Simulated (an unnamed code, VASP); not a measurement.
# CrO2: VASP beside the unnamed code, part 2 of 2

One calculation is typed for both programs; each brings its own data sets. How far apart do they land? The cell is taken from a series of runs on this material, whose earlier steps may have relaxed, scaled, displaced or heated it; both programs get it as it stands.

VASP 6.6.1 and the unnamed code.

So far: Starting point; the unnamed code: zone-centre phonons, LDA, DFT+U.

## (3) VASP: zone-centre phonons, LDA, DFT+U

Level of this step: LDA, DFT+U (Cr d 3.7 eV), no spin polarisation; plane waves and PAW (Cr_pv, O) (VASP).

The same cell, functional (in two slightly different forms) and mesh now go to VASP, with its own data sets.

Lines of VASP's logs that name or quote its potential files are left out.

INCAR reads:

```
SYSTEM = CrO2
PREC = Accurate
ENCUT = 600
EDIFF = 1E-08
NELM = 200
ISMEAR = 0
SIGMA = 0.01
LREAL = .FALSE.
ALGO = Normal
GGA = PW92
NBANDS = 18
LDAU = .TRUE.
LDAUTYPE = 2
LDAUL = 2 -1
LDAUU = 3.7 0
LDAUJ = 0 0
LDAUPRINT = 1
LASPH = .TRUE.
LMAXMIX = 4
LORBIT = 11
LWAVE = .FALSE.
LCHARG = .FALSE.
ISIF = 2
IBRION = 6
NFREE = 2
POTIM = 0.015
NSW = 1
GGA_COMPAT = .FALSE.
EFERMI = MIDGAP
NELMDL = -8
KPAR = 2
```

POSCAR reads:

```
CrO2
1.0
    2.5690863727      0.0000000000      0.0000000000
   -1.2845431863      2.2248940632      0.0000000000
    0.0000000000      0.0000000000     28.7000000000
Cr O
1 2
Direct
    0.3333333333      0.6666666667      0.3484320557
    0.6666666666      0.3333333334      0.3880714752
    0.6666666666      0.3333333334      0.3087926362
```

KPOINTS reads:

```
Automatic mesh
0
Gamma
18 18 1
0 0 0
```

The projector-augmented-wave data sets are Cr_pv and O (LDA family, release 64).

Run with:

```sh
$ mpirun -np 2 vasp_std
```

Numbers of over 12 decimals in the logs are rounded to 6 here.

What it wrote:

```text
[banner, memory and clock lines left out]
running    2 mpi-ranks, on    1 nodes
 distrk:  each k-point on    1 cores,    2 groups
 distr:  one band on    1 cores,    1 groups

 POSCAR found type information on POSCAR CrO
 POSCAR found :  2 types and       3 ions
|                                                                             |
|               ----> ADVICE to this user running VASP <----                  |
|                                                                             |
|     You enforced a specific xc type in the INCAR file but a different       |
|     [... a line on the potential file left out ...]
|     I HOPE YOU KNOW WHAT YOU ARE DOING!                                     |
|                                                                             |

 LDA part: xc-table for (Slater(with rela. corr.)+PW92), standard interpolation
 POSCAR, INCAR and KPOINTS ok, starting setup
 FFT: planning ... GRIDC
 FFT: planning ... GRID_SOFT
 FFT: planning ... GRID
 WAVECAR not read
 entering main loop
       N       E                     dE             d eps       ncg     rms          rms(c)
DAV:   1     0.227919412093E+03    0.22792E+03   -0.13312E+04  1660   0.120E+03
DAV:   2    -0.873341084629E+01   -0.23665E+03   -0.23125E+03  1830   0.307E+02
DAV:   3    -0.303647204690E+02   -0.21631E+02   -0.21565E+02  1478   0.104E+02
DAV:   4    -0.307310943516E+02   -0.36637E+00   -0.36607E+00  1602   0.149E+01
DAV:   5    -0.307407119376E+02   -0.96176E-02   -0.95800E-02  1884   0.206E+00
DAV:   6    -0.307409345171E+02   -0.22258E-03   -0.22218E-03  1760   0.248E-01
DAV:   7    -0.307409380905E+02   -0.35734E-05   -0.35715E-05  1774   0.277E-02
DAV:   8    -0.307409381147E+02   -0.24189E-07   -0.24121E-07  1722   0.279E-03    0.280E+01
DAV:   9    -0.316413052314E+02   -0.90037E+00   -0.15181E+02  1748   0.105E+02    0.350E+01
DAV:  10    -0.250352641775E+02    0.66060E+01   -0.14210E+02  1702   0.115E+02    0.129E+01
DAV:  11    -0.231068392577E+02    0.19284E+01   -0.84656E+00  1452   0.287E+01    0.388E+00
DAV:  12    -0.230169502242E+02    0.89889E-01   -0.54015E-01  1446   0.569E+00    0.208E+00
DAV:  13    -0.229736834110E+02    0.43267E-01   -0.16259E-01  1728   0.378E+00    0.730E-01
DAV:  14    -0.229720323849E+02    0.16510E-02   -0.30720E-02  1508   0.168E+00    0.522E-01
[...]
DAV:  25    -0.229711320205E+02   -0.80587E-05   -0.48979E-07  1448   0.477E-03    0.163E-03
DAV:  26    -0.229711354927E+02   -0.34722E-05   -0.15607E-07  1498   0.171E-03    0.507E-04
DAV:  27    -0.229711369143E+02   -0.14217E-05   -0.33402E-08  1382   0.855E-04    0.416E-04
DAV:  28    -0.229711375908E+02   -0.67649E-06   -0.15171E-08  1186   0.921E-04    0.234E-04
DAV:  29    -0.229711379287E+02   -0.33792E-06   -0.97082E-09  1082   0.772E-04    0.189E-04
DAV:  30    -0.229711380234E+02   -0.94723E-07   -0.47693E-09   970   0.706E-04    0.132E-04
DAV:  31    -0.229711380400E+02   -0.16562E-07   -0.28506E-10   868   0.147E-04    0.609E-05
DAV:  32    -0.229711380487E+02   -0.87480E-08   -0.30428E-10   832   0.130E-04
   1 F= -.22971138E+02 E0= -.22971138E+02  d E =0.000000E+00
[...]
5 F= -.22965364E+02 E0= -.22965364E+02  d E =0.000000E+00
[...]
6 F= -.22969560E+02 E0= -.22969560E+02  d E =0.000000E+00
[...]
7 F= -.22969560E+02 E0= -.22969560E+02  d E =0.000000E+00
[...]
8 F= -.22973131E+02 E0= -.22973131E+02  d E =0.000000E+00
 Finite differences progress:
  Degree of freedom:   4/  4
  Displacement:        1/  2
  Total:               7/  8
 bond charge predicted
       N       E                     dE             d eps       ncg     rms          rms(c)
DAV:   1    -0.229594286748E+02    0.13702E-01   -0.49703E+00  1332   0.159E+01    0.713E-01
DAV:   2    -0.229632327214E+02   -0.38040E-02   -0.68289E-02  1454   0.228E+00    0.357E-01
DAV:   3    -0.229634902796E+02   -0.25756E-03   -0.26582E-02  1472   0.171E+00    0.489E-01
DAV:   4    -0.229623640266E+02    0.11263E-02   -0.72338E-03  1646   0.827E-01    0.151E-01
DAV:   5    -0.229622578495E+02    0.10618E-03   -0.29150E-03  1918   0.492E-01    0.807E-02
DAV:   6    -0.229622066542E+02    0.51195E-04   -0.42621E-04  1470   0.194E-01    0.288E-02
DAV:   7    -0.229622044324E+02    0.22218E-05   -0.84832E-05  1466   0.791E-02    0.777E-03
DAV:   8    -0.229622075825E+02   -0.31501E-05   -0.43015E-06  1558   0.187E-02    0.376E-03
DAV:   9    -0.229622098911E+02   -0.23086E-05   -0.92593E-07  1428   0.907E-03    0.155E-03
DAV:  10    -0.229622126163E+02   -0.27252E-05   -0.19372E-07  1438   0.311E-03    0.684E-04
DAV:  11    -0.229622147228E+02   -0.21065E-05   -0.11882E-07  1458   0.186E-03    0.433E-04
DAV:  12    -0.229622168131E+02   -0.20904E-05   -0.99104E-08  1462   0.142E-03    0.218E-04
DAV:  13    -0.229622179751E+02   -0.11620E-05   -0.62929E-08  1448   0.897E-04    0.145E-04
DAV:  14    -0.229622184473E+02   -0.47224E-06   -0.79098E-09  1086   0.355E-04    0.598E-05
DAV:  15    -0.229622187604E+02   -0.31311E-06   -0.34522E-09  1022   0.262E-04    0.570E-05
DAV:  16    -0.229622188826E+02   -0.12212E-06   -0.90717E-10   960   0.139E-04    0.202E-05
DAV:  17    -0.229622189202E+02   -0.37664E-07   -0.22832E-10   868   0.777E-05    0.170E-05
DAV:  18    -0.229622189604E+02   -0.40195E-07   -0.20849E-10   850   0.848E-05    0.118E-05
DAV:  19    -0.229622189670E+02   -0.65879E-08    0.17425E-11   854   0.349E-05
   9 F= -.22962219E+02 E0= -.22962219E+02  d E =-.121565-129
 Finite differences progress:
  Degree of freedom:   4/  4
  Displacement:        2/  2
  Total:               8/  8
```

OUTCAR, selected parts (step 3):

```text
ion  position               nearest neighbor table
   1  0.333  0.667  0.348-   2 1.87   3 1.87   2 1.87   3 1.87   2 1.87   3 1.87
   2  0.667  0.333  0.388-   1 1.87   1 1.87   1 1.87
   3  0.667  0.333  0.309-   1 1.87   1 1.87   1 1.87

  LATTYP: Found a hexagonal cell.
 ALAT       =     2.5690863727
 C/A-ratio  =    11.1712865340

 Subroutine GETGRP returns: Found 12 space group operations
 (whereof  6 operations were pure point group operations)

The static configuration has the point symmetry C_3v.
 The point group associated with its full space group is D_3h.

 Found     37 irreducible k-points:

   k-points           NKPTS =     37   k-points in BZ     NKDIM =     37   number of bands    NBANDS=     18

   dimension x,y,z NGX =    24 NGY =   24 NGZ =  240
   dimension x,y,z NGXF=    48 NGYF=   48 NGZF=  480

   ENCUT  =  600.0 eV  44.10 Ry    6.64 a.u.   5.13  5.13 57.32*2*pi/ulx,y,z

   NELECT =      24.0000    total number of electrons

 k-points in reciprocal lattice and weights: Automatic mesh
   0.00000000  0.00000000  0.00000000       0.003
   0.05555556  0.00000000  0.00000000       0.019
   0.11111111  0.00000000  0.00000000       0.019
   0.16666667  0.00000000  0.00000000       0.019
   0.22222222  0.00000000  0.00000000       0.019
   0.27777778  0.00000000  0.00000000       0.019
   0.33333333  0.00000000  0.00000000       0.019
   0.38888889  0.00000000  0.00000000       0.019
   0.44444444  0.00000000  0.00000000       0.019
[...]
0.33333333  0.27777778  0.00000000       0.037
   0.33333333  0.33333333  0.00000000       0.006

atom =   1  type =  1  l = 2

 onsite density matrix

spin component  1

  0.4586  0.0000 -0.0000 -0.0009  0.0000
  0.0000  0.3912  0.0000  0.0000 -0.0009
 -0.0000  0.0000  0.5320  0.0000 -0.0000
 -0.0009  0.0000  0.0000  0.3912 -0.0000
  0.0000 -0.0009 -0.0000 -0.0000  0.4586

spin component  2

 occupancies and eigenvectors

  o =  0.3912  v = -0.0039  0.9567  0.0000 -0.2909  0.0130  0.0000  0.0000  0.0000  0.0000  0.0000      0.0000  0.0000  0.0000  0.0000  0.0000  0.0000  0.0000  0.0000  0.0000  0.0000
  o =  0.3912  v =  0.0000  0.0000  0.0000  0.0000  0.0000 -0.0039  0.9567  0.0000 -0.2909  0.0130      0.0000  0.0000  0.0000  0.0000  0.0000  0.0000  0.0000  0.0000  0.0000  0.0000
  o =  0.3912  v =  0.0130  0.2909  0.0000  0.9567  0.0039  0.0000  0.0000  0.0000  0.0000  0.0000      0.0000  0.0000  0.0000  0.0000  0.0000  0.0000  0.0000  0.0000  0.0000  0.0000
  o =  0.3912  v =  0.0000  0.0000  0.0000  0.0000  0.0000  0.0130  0.2909  0.0000  0.9567  0.0039      0.0000  0.0000  0.0000  0.0000  0.0000  0.0000  0.0000  0.0000  0.0000  0.0000
  o =  0.4586  v =  0.0000  0.0000  0.0000  0.0000  0.0000 -0.3992 -0.0124  0.0000  0.0054  0.9167      0.0000  0.0000  0.0000  0.0000  0.0000  0.0000  0.0000  0.0000  0.0000  0.0000
  o =  0.4586  v = -0.3992 -0.0124  0.0000  0.0054  0.9167  0.0000  0.0000  0.0000  0.0000  0.0000      0.0000  0.0000  0.0000  0.0000  0.0000  0.0000  0.0000  0.0000  0.0000  0.0000
  o =  0.4586  v =  0.9167 -0.0054  0.0000 -0.0124  0.3992  0.0000  0.0000  0.0000  0.0000  0.0000      0.0000  0.0000  0.0000  0.0000  0.0000  0.0000  0.0000  0.0000  0.0000  0.0000
  o =  0.4586  v =  0.0000  0.0000  0.0000  0.0000  0.0000  0.9167 -0.0054  0.0000 -0.0124  0.3992      0.0000  0.0000  0.0000  0.0000  0.0000  0.0000  0.0000  0.0000  0.0000  0.0000
  o =  0.5320  v = -0.0000  0.0000  1.0000  0.0000 -0.0000  0.0000  0.0000  0.0000  0.0000  0.0000      0.0000  0.0000  0.0000  0.0000  0.0000  0.0000  0.0000  0.0000  0.0000  0.0000
  o =  0.5320  v =  0.0000  0.0000  0.0000  0.0000  0.0000 -0.0000  0.0000  1.0000  0.0000 -0.0000      0.0000  0.0000  0.0000  0.0000  0.0000  0.0000  0.0000  0.0000  0.0000  0.0000

 average (electrostatic) potential at core
       1 -83.9781       2 -82.4319       3 -82.3948

 E-fermi :  -5.2751

 k-point     1 :       0.0000    0.0000    0.0000
  band No.  band energies     occupation
    ...
      8     -10.2827      2.00000
      9      -8.7041      2.00000
     10      -8.7041      2.00000
     11      -8.0625      2.00000
     12      -5.4452      2.00000
     13      -3.5218      0.00000
     14      -3.5218      0.00000
     15      -3.3846      0.00000
     16      -3.3846      0.00000
     17      -1.5223      0.00000
    ...

 k-point     2 :       0.0556    0.0000    0.0000
  band No.  band energies     occupation
    ...
      8     -10.2320      2.00000
      9      -8.9245      2.00000
     10      -8.7746      2.00000
     11      -7.9013      2.00000
     12      -5.5072      2.00000
     13      -3.5526      0.00000
     14      -3.5477      0.00000
     15      -3.4149      0.00000
     16      -3.3178      0.00000
     17      -1.5220      0.00000
    ...

 k-point     3 :       0.1111    0.0000    0.0000
  band No.  band energies     occupation
    ...
      8     -10.0851      2.00000
      9      -9.3321      2.00000
     10      -8.9672      2.00000
     11      -7.6859      2.00000
     12      -5.7083      2.00000
     13      -3.6255      0.00000
     14      -3.6079      0.00000
     15      -3.4608      0.00000
     16      -3.1313      0.00000
     17      -1.5214      0.00000
    ...

 k-point     4 :       0.1667    0.0000    0.0000
  band No.  band energies     occupation
    ...
      8      -9.8581      2.00000
      9      -9.7812      2.00000
     10      -9.2364      2.00000
     11      -7.5838      2.00000
     12      -6.0474      2.00000
     13      -3.7412      0.00000
     14      -3.6361      0.00000
     15      -3.4320      0.00000
     16      -2.8704      0.00000
     17      -1.5207      0.00000
    ...

 k-point     5 :       0.2222    0.0000    0.0000
  band No.  band energies     occupation
    ...
      8     -10.2382      2.00000
      9      -9.6117      2.00000
     10      -9.4978      2.00000
     11      -7.6076      2.00000
     12      -6.4545      2.00000
     13      -3.8739      0.00000
     14      -3.6393      0.00000
     15      -3.2788      0.00000
     16      -2.5848      0.00000
     17      -1.5201      0.00000
    ...

 k-point     6 :       0.2778    0.0000    0.0000
  band No.  band energies     occupation
    ...
      8     -10.6800      2.00000
      9      -9.8394      2.00000
     10      -9.2509      2.00000
     11      -7.7042      2.00000
     12      -6.8046      2.00000
     13      -4.0023      0.00000
     14      -3.6538      0.00000
     15      -3.0292      0.00000
     16      -2.3142      0.00000
     17      -1.5196      0.00000
    ...

  Total        0.8510548      0.8510548      1.3390348      0.0000000      0.0000000      0.0000000
  in kB        8.3118594      8.3118594     13.0777344      0.0000000      0.0000000      0.0000000
  external PRESSURE =       9.9004844 kB  Pullay stress =       0.0000000 kB

  energy-cutoff  :      600.00
  volume of cell :      164.05
      direct lattice vectors                 reciprocal lattice vectors
     2.569086373  0.000000000  0.000000000     0.389243433  0.224729801  0.000000000
    -1.284543186  2.224894063  0.000000000     0.000000000  0.449459602  0.000000000
     0.000000000  0.000000000 28.700000000     0.000000000  0.000000000  0.034843206

 POSITION                                       TOTAL-FORCE (eV/Angst)
 -----------------------------------------------------------------------------------
     -0.00000      1.48326     10.00000        -0.000000      0.000000     -0.389969
      1.28454      0.74163     11.12265         0.000000     -0.000000      0.830565
      1.28454      0.74163      8.86235         0.000000     -0.000000     -0.440595
 -----------------------------------------------------------------------------------
    total drift:                                0.000001     -0.000000      0.000767

  FREE ENERGIE OF THE ION-ELECTRON SYSTEM (eV)
  ---------------------------------------------------
  free  energy   TOTEN  =       -22.9622189670 eV

  energy  without entropy=      -22.9622189670  energy(sigma->0) =      -22.96221897

 Eigenvectors and eigenvalues of the dynamical matrix
 ----------------------------------------------------

   1 f  =   25.147222 THz   158.004656 2PiTHz  838.821036 cm-1   104.000507 meV
             X         Y         Z           dx          dy          dz
     -0.000000  1.483263 10.000000    -0.000000    0.000000   -0.617196
      1.284543  0.741631 11.137651    -0.000000   -0.000000    0.556358
      1.284543  0.741631  8.862349     0.000000    0.000000    0.556358

   2 f  =   23.428686 THz   147.206776 2PiTHz  781.496845 cm-1    96.893216 meV
             X         Y         Z           dx          dy          dz
     -0.000000  1.483263 10.000000    -0.000000    0.000000    0.000000
      1.284543  0.741631 11.137651    -0.000000   -0.000000    0.707107
      1.284543  0.741631  8.862349     0.000000    0.000000   -0.707107

   3 f  =   18.445655 THz   115.897468 2PiTHz  615.280820 cm-1    76.285065 meV
             X         Y         Z           dx          dy          dz
     -0.000000  1.483263 10.000000     0.590365    0.179510   -0.000000
      1.284543  0.741631 11.137651    -0.532371   -0.161876    0.000000
      1.284543  0.741631  8.862349    -0.532371   -0.161876   -0.000000

   4 f  =   18.445655 THz   115.897468 2PiTHz  615.280820 cm-1    76.285065 meV
             X         Y         Z           dx          dy          dz
     -0.000000  1.483263 10.000000    -0.179510    0.590365   -0.000000
      1.284543  0.741631 11.137651     0.161876   -0.532371   -0.000000
      1.284543  0.741631  8.862349     0.161876   -0.532371   -0.000000

   5 f  =   14.757834 THz    92.726204 2PiTHz  492.268346 cm-1    61.033469 meV
             X         Y         Z           dx          dy          dz
     -0.000000  1.483263 10.000000     0.000000    0.000000   -0.000000
      1.284543  0.741631 11.137651     0.676523    0.205709    0.000000
      1.284543  0.741631  8.862349    -0.676523   -0.205709   -0.000000

   6 f  =   14.757834 THz    92.726204 2PiTHz  492.268346 cm-1    61.033469 meV
             X         Y         Z           dx          dy          dz
     -0.000000  1.483263 10.000000    -0.000000    0.000000    0.000000
      1.284543  0.741631 11.137651     0.205709   -0.676523    0.000000
      1.284543  0.741631  8.862349    -0.205709    0.676523    0.000000

   7 f/i=    0.001013 THz     0.006363 2PiTHz    0.033780 cm-1     0.004188 meV
             X         Y         Z           dx          dy          dz
     -0.000000  1.483263 10.000000    -0.000000   -0.000000   -0.786809
      1.284543  0.741631 11.137651    -0.000000   -0.000000   -0.436424
      1.284543  0.741631  8.862349    -0.000000   -0.000000   -0.436424

   8 f/i=    0.004103 THz     0.025777 2PiTHz    0.136849 cm-1     0.016967 meV
             X         Y         Z           dx          dy          dz
     -0.000000  1.483263 10.000000    -0.747808   -0.245008    0.000000
      1.284543  0.741631 11.137651    -0.414635   -0.135849    0.000000
      1.284543  0.741631  8.862349    -0.414635   -0.135849    0.000000

   9 f/i=    0.004103 THz     0.025777 2PiTHz    0.136849 cm-1     0.016967 meV
             X         Y         Z           dx          dy          dz
     -0.000000  1.483263 10.000000    -0.245008    0.747808   -0.000000
      1.284543  0.741631 11.137651    -0.135849    0.414635   -0.000000
      1.284543  0.741631  8.862349    -0.135849    0.414635   -0.000000

 ELASTIC MODULI CONTR FROM IONIC RELAXATION (kBar)
 Direction    XX          YY          ZZ          XY          YZ          ZX
 --------------------------------------------------------------------------------
 XX         -63.7860    -48.8935   -223.9414     -0.0000     -0.0000     -0.0000
 YY         -48.8935    -63.7860   -223.9414     -0.0000     -0.0000      0.0000
 ZZ        -223.9414   -223.9414   -890.1310     -0.0000     -0.0000     -0.0000
 XY          -0.0000     -0.0000     -0.0000     -7.4462      0.0000     -0.0000
 YZ          -0.0000     -0.0000     -0.0000      0.0000   -359.8196     -0.0000
 ZX          -0.0000      0.0000     -0.0000     -0.0000     -0.0000   -359.8207
 --------------------------------------------------------------------------------

 total charge
# of ion       s       p       d       tot
------------------------------------------
    1        0.404   6.590   4.411  11.405
    2        1.586   3.390   0.000   4.976
    3        1.586   3.390   0.000   4.976
--------------------------------------------------
tot          3.576  13.371   4.411  21.357
```

CONTCAR:

```
CrO2
   1.00000000000000
     2.5690863727000002    0.0000000000000000    0.0000000000000000
    -1.2845431863000001    2.2248940631999998    0.0000000000000000
     0.0000000000000000    0.0000000000000000   28.6999999999999993
  Cr              O
     1     2
Direct
     0.3333333332999970    0.6666666667000030    0.3484320557000018
     0.6666666666000012    0.3333333333999989    0.3875488271163766
     0.6666666666000012    0.3333333333999988    0.3087926362000033
```

This run has no spin polarisation, so a moment on Cr, if there is one, isn't seen.

Levels, forces or a CONTCAR printed for this step are those of its last displaced cell, not of the structure at rest.

## (4) Comparison

Known differences besides the potentials themselves: U acts on the PAW sphere in VASP and on atomic orbitals in the unnamed code, so only states and trends compare; fixed occupations in the unnamed code, narrow Gaussian smearing in VASP; the unnamed code cuts the interaction across the vacuum, VASP repeats the sheet without a dipole correction; the data sets hold 26 valence electrons in the unnamed code (on its default PAW (the set named soft_2) files) and 24 in VASP; the cutoff is 420 eV in the unnamed code and 600 eV in VASP; VASP's log shows a relativistic correction to its local exchange, the unnamed code's none; VASP uses finite displacements, the unnamed code perturbation theory. Total energies have different zeros and are not compared.

The two programs side by side:

```tsv
quantity	unnamed code	VASP	difference
optical mode 1 to 2 (cm⁻¹)	485.5	492.3	-1.38 %
optical mode 3 to 4 (cm⁻¹)	610.6	615.3	-0.76 %
optical mode 5 (cm⁻¹)	780.0	781.5	-0.19 %
optical mode 6 (cm⁻¹)	838.0	838.8	-0.10 %
```

Modes are paired by rising frequency, not by their patterns, so a pair may set unlike modes beside each other; they are those without the splitting of longitudinal modes. Where the cell holds vacuum, a pressure given here is an average over it and none of the material.

## (5) Outcome

- r.m.s. difference of the optical zone-centre modes, each program's sorted by frequency (zone-centre phonons, LDA, DFT+U): 4.8 cm⁻¹
- difference in optical mode 1 to 2 (zone-centre phonons, LDA, DFT+U): -1.4 %

The r.m.s. difference of the optical zone-centre modes, each program's sorted by frequency is 4.8 cm⁻¹ (zone-centre phonons, LDA, DFT+U). The data sets hold unlike numbers of valence electrons (26 in the unnamed code and 24 in VASP), so part of the differences may come from the potentials. Among the rows given in per cent, the largest difference of the zone-centre phonons, LDA, DFT+U pair is in optical mode 1 to 2, -1.4 %. How closely two codes agree says nothing of how well the functional describes the real material.

[Lines on the potential files, build, host, timing and source positions are cut from VASP's logs without a mark.]

[Logs are printed without paths, hosts, clocks, repeated set-up lines and the standing remarks that a program may print on its own settings, such as how far it seeks lower states.]

[Hosts, paths, dates, database ids (printed as entryN), source tags and the programs' standing remarks are cut or masked in the printed files.]

[VASP runs that did not converge can be left out without a line of their own.]
